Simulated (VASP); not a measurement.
Data:

```yaml
crystal:
  lattice:
    - [0.00000, 2.79853, 2.84051]
    - [2.79853, 0.00000, 2.84051]
    - [2.79853, 2.79853, 0.00000]
  atoms:
    - { symbol: Ag, position: [0.00000, 0.00000, 0.00000] }
    - { symbol: Cl, position: [0.50000, 0.50000, 0.50000] }
```

These are PBE GGA, VASP's PBE PAW potentials (set 64) (plane waves; VASP) values and carry that method's errors. Settings: 480 eV cut-off, 8×8×8 Γ-centred mesh, Gaussian smearing of 0.050 eV, potentials Ag Cl.

Task: Estimate the energy per atom (σ→0).

Result: 
```json
{
  "energy per atom (σ→0)": "-2.700 eV/atom"
}
```

Total energies compare only between runs with the same potentials, cut-off and functional.

The compound is AgCl in the rock salt structure. This cell was strained or had an atom moved on purpose.
